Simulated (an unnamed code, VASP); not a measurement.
## Ti2O: VASP beside the unnamed code

File INCAR:

```
SYSTEM = Ti2O
ALGO = Normal
EDIFF = 1E-7
ENCUT = 520
GGA = PS
ISIF = 2
ISMEAR = -1
LASPH = .TRUE.
LCHARG = .FALSE.
LREAL = .FALSE.
LWAVE = .FALSE.
NBANDS = 22
NELM = 80
PREC = Accurate
SIGMA = 0.05
```

KPOINTS

```
k-points
0
G
  10 10 6
  0 0 0
```

POSCAR

```
Ti2O
1.0
    2.9578175635      0.0000000000      0.0000000000
   -1.4789087818      2.5615451498      0.0000000000
    0.0000000000      0.0000000000      4.7750202702
Ti O
2 1
Direct
    0.3333333333      0.6666666667      0.7212600000
    0.6666666667      0.3333333333      0.2787400000
    0.0000000000      0.0000000000      0.0000000000
```

File input.yaml:

```yaml
crystal:
  lattice:
    - [2.9578175635, 0.0, 0.0]
    - [-1.4789087818, 2.5615451498, 0.0]
    - [0.0, 0.0, 4.7750202702]
  atoms:
    - { symbol: Ti, position: [0.3333333333, 0.6666666667, 0.72126] }
    - { symbol: Ti, position: [0.6666666667, 0.3333333333, 0.27874] }
    - { symbol: O, position: [0.0, 0.0, 0.0] }
hamiltonian:
  xc: pbesol
  pseudopotentials: { kind: paw }
kpoints:
  mp_grid: { grid: [10, 10, 6] }
scf:
  occupations: { method: fermi_dirac, width: 0.05 }
output:
  forces: true
  stress: true
  eigenvalues: true
  write_density: true
  write_potential: true
  elf: true
  volumetric_format: npy
```

Change from the starting cell: volume scaled by 1.04.

Alike in both runs: task single point; functional PBEsol; k mesh 10 × 10 × 6; occupations fermi-dirac, width 0.05 eV; no spin polarisation.

|  | VASP | unnamed code |
| --- | --- | --- |
| version | VASP 6.6.1 | unnamed code |
| potentials or method | VASP PAW PBE potentials, release 64 (Ti_sv, O) | unnamed-code PAW |
| plane-wave cutoff (eV) | 520 | 420 |
| valence electrons in the cell | 30 | 30 |

|  | VASP | unnamed code | unnamed code less VASP |
| --- | --- | --- | --- |
| gap on the k mesh at the Fermi level (eV) | none | none | - |
| pressure (GPa) | -3.2 | -3.4 | -0.21 |
| largest component of the traceless stress (GPa) | 2.80 | 2.78 | -0.014 |
| rms of the force components (eV/Å) | 0.588 | 0.607 | +0.0186 |

Atom by atom the forces differ by 0.019 eV/Å (rms over components). A gap of «none» marks a metal or a gap that the smearing closes. The functional is the same, so the differences come from potentials, cutoffs and numerics.

Caveats: semilocal functionals often make such compounds metallic where correlation or magnetic order opens a gap, which also shifts bond lengths; the PAW data sets were made with another functional, which shifts forces and pressure a little (VASP); the pressure holds a Pulay correction of +0.4 GPa for the finite cutoff (unnamed code); the PAW data sets come from PBE, with cores solved anew for the run's functional, which leaves a small shift of forces and pressure (unnamed code); forces of over 1 eV/Å show positions far from the minimum, so gaps and moduli don't describe the material at rest (unnamed code).

Cost of the runs:

|  | VASP | unnamed code |
| --- | --- | --- |
| wall time | not given | 2.8 s |
| run on | 1 core | 1 thread |
| processor | Intel Xeon 6975P-C (Granite Rapids) | Intel Xeon at 2.3 GHz |
| launch command | `mpirun -np 1 vasp_std > vasp.out` | `dft run input.yaml --threads 1 --pin off --max-ram 3584MiB --backend cpu --events-out ev --progress --plain --runs-dir out` |

Each run was timed once on a shared host, so it is rough. A time includes anything else that the run computed. The unnamed code was a development build.
